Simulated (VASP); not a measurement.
A convergence study with VASP on GaN (zinc blende): one setting is varied, all else stays as given below, so the limit is that of these other settings.

```
GaN
1.0
    0.00000     2.26000     2.26000
    2.26000     0.00000     2.26000
    2.26000     2.26000     0.00000
Ga N
1 1
Direct
  0.00000   0.00000   0.00000
  0.25000   0.25000   0.25000
```

Method: PBEsol GGA, VASP's PBE PAW potentials (set 64) (plane waves; VASP). The tightest run used: 700 eV cut-off, 19×19×19 Γ-centred mesh, Gaussian smearing of 0.050 eV, potentials Ga_d N.

The settings run are 1×1×1 mesh; 2×2×2 mesh; 3×3×3 mesh; 4×4×4 mesh; 5×5×5 mesh; 6×6×6 mesh; 7×7×7 mesh; 9×9×9 mesh; 10×10×10 mesh; 11×11×11 mesh; 12×12×12 mesh; 13×13×13 mesh; 14×14×14 mesh; 15×15×15 mesh; 16×16×16 mesh; 17×17×17 mesh; 18×18×18 mesh; 19×19×19 mesh. From which on does the stress (every component) stay within 0.1 GPa of the tightest run?

From 4×4×4 mesh on: it is off by 0.08 there and by no more than 0.1 in any finer run, while 3×3×3 mesh is off by 0.29.
```csv
setting,E (eV/atom),pressure (GPa),irreducible k-points,difference judged (GPa)
1×1×1 mesh,1.6990,55.43,1,58.42
2×2×2 mesh,-5.6835,0.39,3,3.38
3×3×3 mesh,-6.4097,-2.71,4,0.29
4×4×4 mesh,-6.5293,-3.07,8,0.08
5×5×5 mesh,-6.5541,-3.09,10,0.09
6×6×6 mesh,-6.5602,-3.07,16,0.07
7×7×7 mesh,-6.5618,-3.02,20,0.02
9×9×9 mesh,-6.5625,-3.00,35,0.01
10×10×10 mesh,-6.5626,-3.02,47,0.03
11×11×11 mesh,-6.5626,-3.02,56,0.02
12×12×12 mesh,-6.5626,-3.00,72,0.00
13×13×13 mesh,-6.5626,-3.02,84,0.02
14×14×14 mesh,-6.5626,-3.02,104,0.02
15×15×15 mesh,-6.5626,-3.00,120,0.00
16×16×16 mesh,-6.5626,-3.00,145,0.00
17×17×17 mesh,-6.5626,-3.00,165,0.00
18×18×18 mesh,-6.5626,-3.00,195,0.00
19×19×19 mesh,-6.5626,-3.00,220,0.00
```

The compound is GaN in the zinc blende structure, a metastable form; wurtzite is the usual one. The cell was not relaxed at this level.
